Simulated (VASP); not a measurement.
# Mg31S32 (a cell with a defect) in VASP: further runs

Runs on Mg31S32 (a cell with a defect). Level: PBEsol. Tasks: relaxation of the atoms, single point.

All numbers are computed with VASP 6.6.1; they aren't measurements. Logs are shortened: lines on timing, memory, paths and dates and some standing lists are left out, and cuts for length are marked.

## 1. The cell of the first run

The cell holds a defect, 63 atoms: a = 10.364 Å, b = 10.364 Å, c = 10.364 Å, α = 90.00°, β = 90.00°, γ = 90.00°.

## 2. Relaxation of the atoms, PBEsol

INCAR reads:

```
ALGO = Normal
EDIFF = 1E-7
EDIFFG = -0.03
ENCUT = 450
GGA = PS
GGA_COMPAT = False
IBRION = 2
ISIF = 2
ISMEAR = -1
ISYM = -1
KPAR = 1
LASPH = True
LCHARG = False
LREAL = Auto
LWAVE = False
NELECT = 256.0
NELM = 120
NELMIN = 4
NSW = 100
PREC = Accurate
SIGMA = 0.05
```

KPOINTS reads:

```
explicit points
1
Reciprocal
  0.25000000   0.25000000   0.25000000 1
```

POSCAR reads:

```
Mg31S32
1.0
   10.3639610000      0.0000000000      0.0000000000
    0.0000000000     10.3639610000      0.0000000000
    0.0000000000      0.0000000000     10.3639610000
S Mg
32 31
Direct
    0.2509230000      0.9975030000      0.0020590000
    0.2538750000      0.9983580000      0.4993580000
    0.2480940000      0.5019580000      0.9994500000
    0.2493500000      0.4981160000      0.5029840000
    0.7504200000      0.9995120000      0.9994970000
    0.7508140000      0.9983260000      0.4987170000
    0.7540300000      0.4972360000      0.9999160000
    0.7526600000      0.4995270000      0.5015470000
    0.9994110000      0.2472170000      0.9963750000
    0.9990910000      0.2520140000      0.5009800000
    0.9995860000      0.7483690000      0.0028690000
    0.0036250000      0.7536200000      0.4990280000
    0.5002110000      0.2502360000      0.9992480000
    0.4990900000      0.2483910000      0.4972380000
    0.5005440000      0.7525460000      0.0009050000
    0.4975430000      0.7510370000      0.4960130000
    0.0018460000      0.0007130000      0.2513160000
    0.0002380000      0.0000270000      0.7509410000
    0.0010550000      0.4982960000      0.2484910000
    0.0009130000      0.4979050000      0.7500430000
    0.4994270000      0.0017900000      0.2490550000
    0.4996930000      0.0027640000      0.7528140000
    0.5007270000      0.4981180000      0.2497060000
    0.4970860000      0.4985970000      0.7502920000
    0.2494190000      0.2513890000      0.2485510000
    0.2485010000      0.2513030000      0.7520640000
    0.2494220000      0.7495400000      0.2470780000
    0.2524560000      0.7503010000      0.7499330000
    0.7498490000      0.2508820000      0.2500720000
    0.7522860000      0.2518400000      0.7479760000
    0.7476900000      0.7509090000      0.2516780000
    0.7493490000      0.7475230000      0.7496590000
    0.0005000000      0.9990690000      0.0013370000
    0.0010450000      0.0004820000      0.4973200000
    0.9988720000      0.5006310000      0.0013230000
    0.0005530000      0.4995620000      0.5033140000
    0.4996570000      0.9993020000      0.0019560000
    0.4978060000      0.0023380000      0.5016140000
    0.4973750000      0.5022060000      0.9990430000
    0.2485510000      0.2474750000      0.0016090000
    0.2467200000      0.2461930000      0.4991370000
    0.2529510000      0.7463790000      0.9977400000
    0.2463580000      0.7519930000      0.4994550000
    0.7524900000      0.2522040000      0.9987460000
    0.7491070000      0.2496500000      0.4985230000
    0.7521920000      0.7514900000      0.0017010000
    0.7492230000      0.7522370000      0.5020790000
    0.2484000000      0.0030230000      0.2518030000
    0.2512230000      0.0007630000      0.7516650000
    0.2534860000      0.4975970000      0.2498020000
    0.2513890000      0.5044920000      0.7477290000
    0.7525040000      0.0029900000      0.2490990000
    0.7521310000      0.9995410000      0.7508910000
    0.7533310000      0.4964790000      0.2493290000
    0.7509040000      0.5006730000      0.7495870000
    0.9995400000      0.2499990000      0.2534800000
    0.0010850000      0.2507990000      0.7508370000
    0.9980510000      0.7535240000      0.2528400000
    0.9974510000      0.7467500000      0.7518970000
    0.5003790000      0.2542270000      0.2520410000
    0.5020390000      0.2533470000      0.7503270000
    0.5024050000      0.7492220000      0.2513210000
    0.4996700000      0.7530330000      0.7500260000
```

Potentials or basis: VASP PAW PBE potentials, release 64 (S, Mg).

The run is started by

```
$ cat potpaw_PBE.64/S/POTCAR potpaw_PBE.64/Mg/POTCAR > POTCAR
$ mpirun -np 4 vasp_std > vasp.out
```

OUTCAR:

```text
EDIFF = 1E-7
   EDIFFG = -0.03
   ENCUT = 450
   GGA = PS
   IBRION = 2
   ISIF = 2
   ISMEAR = -1
   ISYM = -1
   LASPH = True
   LREAL = Auto
   NELECT = 256.0
   NELM = 120
   NELMIN = 4
   NSW = 100
   PREC = Accurate

 ion  position               nearest neighbor table
   1  0.251  0.998  0.002-  37 2.58  48 2.59  40 2.59  49 2.60  33 2.60  42 2.60
   2  0.254  0.998  0.499-  38 2.53  43 2.55  48 2.57  41 2.57  49 2.62  34 2.62
   3  0.248  0.502  0.999-  42 2.53  35 2.58  39 2.58  50 2.60  51 2.61  40 2.64
   4  0.249  0.498  0.503-  51 2.54  36 2.58  41 2.61  50 2.62  43 2.63
   5  0.750  1.000  0.999-  46 2.57  53 2.58  52 2.59  33 2.59  37 2.60  44 2.62
   6  0.751  0.998  0.499-  47 2.55  52 2.59  34 2.59  45 2.60  53 2.61  38 2.62
   7  0.754  0.497  1.000-  35 2.54  44 2.54  54 2.58  55 2.59  46 2.64  39 2.66
   8  0.753  0.500  0.502-  36 2.57  55 2.57  45 2.59  54 2.61  47 2.62
   9  0.999  0.247  0.996-  57 2.55  44 2.56  33 2.57  40 2.58  35 2.63  56 2.66
  10  0.999  0.252  0.501-  56 2.57  36 2.57  41 2.57  57 2.59  45 2.59  34 2.61
  11  1.000  0.748  0.003-  46 2.56  35 2.57  58 2.59  33 2.60  59 2.60  42 2.63
  12  0.004  0.754  0.499-  43 2.52  58 2.55  34 2.56  59 2.62  36 2.63  47 2.64
  13  0.500  0.250  0.999-  61 2.58  37 2.60  40 2.61  39 2.61  44 2.61  60 2.62
  14  0.499  0.248  0.497-  60 2.54  38 2.55  45 2.59  41 2.62  61 2.62
  15  0.501  0.753  0.001-  37 2.56  42 2.57  39 2.59  62 2.60  63 2.60  46 2.61
  16  0.498  0.751  0.496-  62 2.54  43 2.60  38 2.61  47 2.61  63 2.63
  17  0.002  0.001  0.251-  34 2.55  48 2.56  58 2.56  56 2.58  52 2.58  33 2.59
[... 53 lines left out ...]
  52  0.753  0.003  0.249-  29 2.57  17 2.58   5 2.59   6 2.59  31 2.61  21 2.62  56 3.62  58 3.63
                            33 3.63  45 3.64  34 3.64  46 3.66
  53  0.752  1.000  0.751-  18 2.57   5 2.58  32 2.61   6 2.61  30 2.61  22 2.62  47 3.64  59 3.65
                            33 3.66  46 3.66  63 3.66
  54  0.753  0.496  0.249-  29 2.55  19 2.57   7 2.58   8 2.61  23 2.62  31 2.64  56 3.61  35 3.62
                            44 3.63  60 3.63  45 3.64
  55  0.751  0.501  0.750-  32 2.56   8 2.57  30 2.58  20 2.59   7 2.59  24 2.63  59 3.61  36 3.63
                            61 3.64  44 3.65  47 3.66
  56  1.000  0.250  0.253-  10 2.57  19 2.57  17 2.58  29 2.59  25 2.59   9 2.66  54 3.61  41 3.61
                            34 3.62  52 3.62  45 3.63  48 3.63
  57  0.001  0.251  0.751-   9 2.55  20 2.56  26 2.56  30 2.58  10 2.59  18 2.60  36 3.64  44 3.64
                            41 3.65  40 3.65
  58  0.998  0.754  0.253-  12 2.55  17 2.56  11 2.59  31 2.59  27 2.61  19 2.65  34 3.60  43 3.63
                            52 3.63  46 3.64  33 3.64  47 3.65
  59  0.997  0.747  0.752-  32 2.57  20 2.58  11 2.60  12 2.62  18 2.63  28 2.64  55 3.61  46 3.63
                            35 3.63  36 3.63  51 3.64  47 3.65  53 3.65
  60  0.500  0.254  0.252-  23 2.53  14 2.54  29 2.59  25 2.60  21 2.62  13 2.62  50 3.59  45 3.63
                            54 3.63
  61  0.502  0.253  0.750-  24 2.54  13 2.58  30 2.59  22 2.60  14 2.62  26 2.63  55 3.64  39 3.65
                            44 3.66  45 3.66
  62  0.502  0.749  0.251-  16 2.54  31 2.54  15 2.60  23 2.60  21 2.62  27 2.62  47 3.65
  63  0.500  0.753  0.750-  28 2.56  32 2.59  22 2.59  15 2.60  16 2.63  24 2.64  42 3.62  49 3.64
                            51 3.64  47 3.65  38 3.65  37 3.65  53 3.66

IMPORTANT INFORMATION: All symmetrisations will be switched off!
NOSYMM: (Re-)initialisation of all symmetry stuff for point group C_1.

----------------------------------------------------------------------------------------

                                     Primitive cell

  volume of cell :    1113.2105

  direct lattice vectors                    reciprocal lattice vectors
    10.363961000  0.000000000  0.000000000     0.096488206  0.000000000  0.000000000
     0.000000000 10.363961000  0.000000000     0.000000000  0.096488206  0.000000000
     0.000000000  0.000000000 10.363961000     0.000000000  0.000000000  0.096488206

  length of vectors
    10.363961000 10.363961000 10.363961000     0.096488206  0.096488206  0.096488206

  position of ions in fractional coordinates (direct lattice)
     0.250923000  0.997503000  0.002059000
     0.253875000  0.998358000  0.499358000
     0.248094000  0.501958000  0.999450000
     0.249350000  0.498116000  0.502984000
     0.750420000  0.999512000  0.999497000
     0.750814000  0.998326000  0.498717000
[... 55 lines left out ...]
     0.502405000  0.749222000  0.251321000
     0.499670000  0.753033000  0.750026000

  ion indices of the primitive-cell ions
   primitive index   ion index
                 1           1
                 2           2
                 3           3
                 4           4
                 5           5
                 6           6
[... 55 lines left out ...]
                62          62
                63          63

----------------------------------------------------------------------------------------

 KPOINTS: explicit points

Read explicit list of k-points.

 Found      1 k-points:

 Following reciprocal coordinates:
            Coordinates               Weight
  0.250000  0.250000  0.250000      1.000000
   k-points           NKPTS =      1   k-points in BZ     NKDIM =      1   number of bands    NBANDS=    160
   number of dos      NEDOS =    301   number of ions     NIONS =     63
   total plane-waves  NPLWV = 373248
   dimension x,y,z NGX =    72 NGY =   72 NGZ =   72
   dimension x,y,z NGXF=   144 NGYF=  144 NGZF=  144
   ions per type =              32  31
   NGX,Y,Z   is equivalent  to a cutoff of  11.55, 11.55, 11.55 a.u.
   NGXF,Y,Z  is equivalent  to a cutoff of  23.10, 23.10, 23.10 a.u.
 SYSTEM =  unknown system
   PREC   = accura    normal or accurate (medium, high low for compatibility)
   ISTART =      0    job   : 0-new  1-cont  2-samecut
   ICHARG =      2    charge: 1-file 2-atom 10-const
   ISPIN  =      1    spin polarized calculation?
   LNONCOLLINEAR =      F non collinear calculations
   LSORBIT =      F    spin-orbit coupling
   LASPH  =      T    aspherical Exc in radial PAW
   ENCUT  =  450.0 eV  33.07 Ry    5.75 a.u.  17.93 17.93 17.93*2*pi/ulx,y,z
   NELM   =    120;   NELMIN=  4; NELMDL= -5     # of ELM steps
   EDIFF  = 0.1E-06   stopping-criterion for ELM
   LREAL  =      T    real-space projection
   EDIFFG = -.3E-01   stopping-criterion for IOM
   NSW    =    100    number of steps for IOM
   IBRION =      2    ionic relax: 0-MD 1-quasi-New 2-CG
   NFREE  =      1    steps in history (QN), initial steepest desc. (CG)
   ISIF   =      2    stress and relaxation
   ISYM   =     -1    0-nonsym 1-usesym 2-fastsym
   POTIM  = 0.5000    time-step for ionic-motion
   TEBEG  =    0.0;   TEEND  =   0.0 temperature during run
   PSTRESS=    0.0 pullay stress
   NELECT =     256.0000    total number of electrons
   NUPDOWN=      -1.0000    fix difference up-down
   EMIN   =  10.00;   EMAX   =-10.00  energy-range for DOS
   EFERMI =   0.00;   METHOD = LEGACY
   ISMEAR =    -1;   SIGMA  =   0.05  broadening in eV -4-tet -1-fermi 0-gaus
   EFERMI_NEDOS =   21; number of points for ismear=-14 and -15
   IALGO  =     38    algorithm
   IMIX   =      4    mixing-type and parameters
     AMIX     =   0.40;   BMIX     =  1.00
     AMIX_MAG =   1.60;   BMIX_MAG =  1.00
  volume/ion in A,a.u.               =      17.67       119.24
  Fermi-wavevector in a.u.,A,eV,Ry     =   1.002988  1.895372 13.687255  1.005985
  Thomas-Fermi vector in A             =   2.135511
   LORBIT       =      0    0 simple, 1 ext, 2 COOP (PROOUT), +10 PAW based schemes
   GGA     = PS    functional components
   LHFCALC =     F    Hartree Fock is set to
   AEXX    =    0.0000 exact exchange contribution
   IVDW    =     0    specifies the selected vdW correction
   LEPSILON=     F    determine dielectric tensor
   LRPA    =     F    only Hartree local field effects (RPA)
 conjugate gradient relaxation of ions
 non-spin polarized calculation
  energy-cutoff  :      450.00
  volume of cell :     1113.21
 maximum number of plane-waves:     24159
 NGX is ok and might be reduce to    72
   NGX = 35   NGY = 35   NGZ = 35

--------------------------------------- Ionic step        1  -------------------------------------------

 number of electron     255.9999992 magnetization

 Free energy of the ion-electron system (eV)
  ---------------------------------------------------
  ext. energy  EPLUGINS =         0.00000000
  ---------------------------------------------------
  free energy    TOTEN  =      -275.19809881 eV

  energy without entropy =     -275.19809881  energy(sigma->0) =     -275.19809881

------------------------ aborting loop because EDIFF is reached ----------------------------------------

  FORCE on cell =-STRESS in cart. coord.  units (eV):
  Direction    XX          YY          ZZ          XY          YZ          ZX
  --------------------------------------------------------------------------------------
  -------------------------------------------------------------------------------------
  Total       14.6044059     14.6832318     14.2625852     -2.7296750     -2.8397222     -2.8586765
  in kB       21.0192476     21.1326970     20.5272856     -3.9286579     -4.0870422     -4.1143220
  external PRESSURE =      20.8930767 kB  Pullay stress =       0.0000000 kB
[... 666 lines left out ...]
--------------------------------------- Ionic step        8  -------------------------------------------

 number of electron     255.9999986 magnetization

 Free energy of the ion-electron system (eV)
  ---------------------------------------------------
  ext. energy  EPLUGINS =         0.00000000
  ---------------------------------------------------
  free energy    TOTEN  =      -275.92660188 eV

  energy without entropy =     -275.92660188  energy(sigma->0) =     -275.92660188

 E-fermi :   4.9202     XC(G=0):  -9.8455

 val. band max:        3.6297114622   @ k =   0.2500   0.2500   0.2500
 cond. band min:       6.9077290709   @ k =   0.2500   0.2500   0.2500
 fundamental gap:      3.2780176087
 Fermi energy:         4.9202304158

 k-point     1 :       0.2500    0.2500    0.2500
  band No.  band energies     occupation
      1      -8.9772      2.00000
      2      -8.5994      2.00000
      3      -8.5990      2.00000
      4      -8.5502      2.00000
      5      -8.2640      2.00000
      6      -8.2634      2.00000
[... 132 lines left out ...]
    139       8.2682      0.00000
    140       8.3266      0.00000
 [bands above 140 left out]

------------------------ aborting loop because EDIFF is reached ----------------------------------------

  FORCE on cell =-STRESS in cart. coord.  units (eV):
  Direction    XX          YY          ZZ          XY          YZ          ZX
  --------------------------------------------------------------------------------------
  -------------------------------------------------------------------------------------
  Total       15.9457624     15.9472572     15.9405684     -2.7130401     -2.7083271     -2.7293308
  in kB       22.9497817     22.9519332     22.9423064     -3.9047163     -3.8979332     -3.9281626
  external PRESSURE =      22.9480071 kB  Pullay stress =       0.0000000 kB
[... 78 lines left out ...]
  FREE ENERGIE OF THE ION-ELECTRON SYSTEM (eV)
  ---------------------------------------------------
  free  energy   TOTEN  =      -275.9266018829 eV

  energy  without entropy=     -275.9266018828  energy(sigma->0) =     -275.92660188

 reached required accuracy - stopping structural energy minimisation
```

Wall time 10 min (4 MPI ranks of Intel Xeon Platinum 8259CL at 2.50GHz (Skylake/Cascade Lake), shared host); peak memory 0.35 GiB.

What came out:

| Quantity | Value |
| --- | --- |
| Free energy | -275.9266 eV |
| Energy gained by relaxing | 11.6 meV/atom |
| Ionic steps | 8 |
| Largest force after relaxing | 0.022 eV/Å |

Forces in eV/Å, atoms in the order of the input:
```
S    0.000  0.002  0.000
S    0.007  0.004 -0.005
S    0.005  0.004  0.001
S   -0.005  0.004 -0.001
S   -0.002  0.002  0.000
S   -0.008 -0.001  0.000
S   -0.003 -0.002  0.001
S    0.003 -0.003 -0.002
S    0.000  0.006 -0.002
S    0.003  0.004  0.004
S   -0.003  0.007 -0.006
S    0.002 -0.005 -0.007
S   -0.001  0.001  0.005
S    0.005 -0.005  0.001
S   -0.001 -0.012 -0.003
S    0.005  0.000 -0.004
S    0.000  0.001 -0.002
S   -0.001  0.002 -0.005
S   -0.004 -0.005  0.002
S   -0.003  0.000 -0.007
S   -0.003  0.000  0.002
S   -0.004 -0.008 -0.004
S   -0.006 -0.004 -0.002
S   -0.002 -0.012  0.005
S   -0.008 -0.008 -0.010
S   -0.012 -0.009  0.009
S   -0.005  0.007 -0.005
S   -0.008  0.005  0.015
S    0.008 -0.008 -0.003
S    0.010 -0.007  0.008
S    0.008  0.006 -0.007
S    0.006  0.006  0.003
Mg   0.000  0.011  0.003
Mg   0.004  0.000 -0.003
Mg   0.004  0.007 -0.007
Mg  -0.004 -0.001 -0.006
Mg  -0.004 -0.004 -0.006
Mg  -0.002 -0.005 -0.004
Mg   0.003  0.004  0.007
Mg  -0.005  0.008  0.004
Mg   0.014  0.011 -0.001
Mg  -0.008  0.019  0.005
Mg   0.010  0.004  0.009
Mg   0.010 -0.004  0.010
Mg   0.009  0.002  0.009
Mg   0.000  0.009 -0.005
Mg   0.009  0.002 -0.005
Mg  -0.009  0.004 -0.006
Mg  -0.010 -0.005  0.001
Mg  -0.007  0.001  0.007
Mg   0.001 -0.007  0.003
Mg   0.005  0.000 -0.002
Mg  -0.002  0.004  0.008
Mg  -0.013 -0.001  0.006
Mg  -0.001 -0.002  0.004
Mg   0.002 -0.008 -0.007
Mg  -0.006  0.005  0.002
Mg  -0.001  0.002 -0.008
Mg   0.003  0.006 -0.006
Mg   0.004 -0.002  0.005
Mg   0.001 -0.007 -0.003
Mg   0.003 -0.010  0.007
Mg   0.005 -0.014  0.001
```

Step by step:
```tsv
step	energy change (eV)	largest force (eV/Å)	pressure (GPa)
1	0.0000	0.8746	2.09
2	-0.4520	0.5071	2.13
3	-0.6801	0.2061	2.26
4	-0.7066	0.1257	2.28
5	-0.7198	0.0806	2.31
6	-0.7251	0.0424	2.30
7	-0.7272	0.0394	2.30
8	-0.7285	0.0216	2.29
```

Final structure:
```
S Mg
1.0
    10.36396    0.00000    0.00000
     0.00000   10.36396    0.00000
     0.00000    0.00000   10.36396
S Mg
32 31
Direct
  0.24922 0.99995 0.00031
  0.24703 0.00003 0.50040
  0.24733 0.49983 0.00010
  0.24049 0.50001 0.50014
  0.75151 0.00001 0.00013
  0.75326 0.00024 0.50014
  0.75339 0.50008 0.00004
  0.76021 0.50018 0.50006
  0.00025 0.24870 0.00037
  0.99993 0.24705 0.50030
  0.00029 0.75093 0.00042
  0.00002 0.75321 0.50052
  0.50027 0.24735 0.00002
  0.49990 0.24067 0.50014
  0.50027 0.75353 0.00026
  0.49984 0.76042 0.50019
  0.00038 0.00020 0.24924
  0.00033 0.00005 0.75161
  0.00054 0.50030 0.24733
  0.00044 0.50004 0.75346
  0.50041 0.00047 0.24726
  0.50042 0.00069 0.75335
  0.50074 0.50065 0.24014
  0.50035 0.50081 0.75986
  0.24956 0.24946 0.24950
  0.24950 0.24945 0.75100
  0.24939 0.75098 0.24929
  0.24932 0.75110 0.75089
  0.75103 0.24944 0.24913
  0.75099 0.24939 0.75081
  0.75106 0.75109 0.24942
  0.75090 0.75096 0.75099
  0.00037 0.99964 0.00039
  0.00009 0.00012 0.50046
  0.00029 0.49967 0.00052
  0.00039 0.50017 0.50058
  0.50049 0.00045 0.00042
  0.50022 0.00059 0.50042
  0.50030 0.50032 0.99994
  0.25156 0.25094 0.00018
  0.25457 0.25473 0.50030
  0.25168 0.74824 0.99999
  0.25460 0.74511 0.49995
  0.74884 0.25134 0.99977
  0.74486 0.25508 0.49981
  0.74903 0.74862 0.00029
  0.74464 0.74506 0.50022
  0.25182 0.00016 0.25171
  0.25184 0.00036 0.74913
  0.25588 0.50026 0.25505
  0.25524 0.50044 0.74514
  0.74912 0.00027 0.25140
  0.74919 0.00010 0.74874
  0.74606 0.50032 0.25475
  0.74539 0.50018 0.74496
  0.00027 0.25164 0.25172
  0.00037 0.25121 0.74911
  0.00025 0.74903 0.25189
  0.00005 0.74870 0.74935
  0.50027 0.25571 0.25507
  0.50024 0.25578 0.74523
  0.50019 0.74590 0.25491
  0.49995 0.74607 0.74522
```

Levels at points of the mesh, in eV from the Fermi level:
| k point | band 124 | band 125 | band 126 | band 127 | band 128 | band 129 | band 130 | band 131 | band 132 | band 133 |
| --- | --- | --- | --- | --- | --- | --- | --- | --- | --- | --- |
| (0.25, 0.25, 0.25) | -1.61 | -1.41 | -1.41 | -1.29 | -1.29 | 1.99 | 1.99 | 2.28 | 3.13 | 3.15 |

Caveat: the cell carries a net charge on a neutralising background, which shifts energy and pressure; the cell is charged against a uniform background, so pressure and absolute levels hang on convention; the PAW data sets were made with another functional, which shifts forces and pressure a little.

(Part 1 of 4 ends here.)
